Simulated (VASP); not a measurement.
VASP runs on Tl2Pd (space group C2/c) share one base input (LDA (Ceperley-Alder, Perdew-Zunger), plane waves, VASP's LDA PAW potentials (set 64)) and change the settings named in each case.

### KPOINTS
```
K-points
0
Gamma
  3 3 4
0 0 0
```

**INCAR**
```
ALGO = Normal
EDIFF = 1E-6
ENCUT = 300
ISIF = 2
ISMEAR = 0
LASPH = T
LCHARG = F
LMAXMIX = 4
LREAL = F
LWAVE = F
NELM = 100
PREC = Accurate
SIGMA = 0.136
SYSTEM = Tl2Pd
```

### POSCAR
```
Tl2Pd
1
    4.4442730000    -3.3992670000     0.0000000000
    4.4442730000     3.3992670000     0.0000000000
   -3.7512520000     0.0000000000     4.4463540000
Tl Pd
4 2
Direct
  0.4999900000   0.8321700000   0.1664400000
  0.5000100000   0.1678300000   0.8335600000
  0.1678300000   0.5000100000   0.3335600000
  0.8321700000   0.4999900000   0.6664400000
  0.0008000000   0.9992000000   0.2500000000
  0.9992000000   0.0008000000   0.7500000000
```

POTCAR, in this order: Tl_d Pd (LDA.64 set). Program: vasp_std.

| change | E(σ→0) (eV/atom) | pressure (GPa) | largest force (eV/Å) | −TS (eV) |
|---|---|---|---|---|
| base run | -4.3079 | -5.70 | 0.133 | -0.0165 |
| GGA = PS, POTCAR Tl_d Pd (PBE.64 set) | -3.9263 | -3.07 | 0.092 | -0.0164 |
| GGA_COMPAT = .FALSE., LNONCOLLINEAR = .TRUE., LSORBIT = .TRUE., MAGMOM = 0.0 0.0 0.0 0.0 0.0 0.0 0.0 0.0 0.0 0.0 0.0 0.0 0.0 0.0 0.0 0.0 0.0 0.0, program vasp_ncl | -4.5223 | -6.20 | 0.090 | -0.0196 |
| KPOINTS 5×5×5 Γ-centred mesh | -4.2640 | -5.06 | 0.110 | -0.0365 |
 Energies of different potentials or functionals have different zeros.  Unless said otherwise, spin-orbit coupling is left out, though it shifts the bands of the heavy elements here. At 300 eV the pressure can carry a Pulay error. The 3×3×4 mesh of the base run isn't converged: going to 5×5×5 moves the pressure by more than spin-orbit coupling does, so the small shifts in pressure and force between the other rows are only rough.

Left out are runs that ran out of time, are held back, or changed the cell or the kind of run, fixed moments of cells without a moment, rows past the twelfth, gaps on odd meshes, pressures of charged cells and columns that move by less than the noise.

The structure comes from a computed database's Tl2Pd entry; how it stands against other phases isn't given here. The cell was not relaxed at this level, forces remain on its atoms, its lattice was scaled by up to 2.5 %.
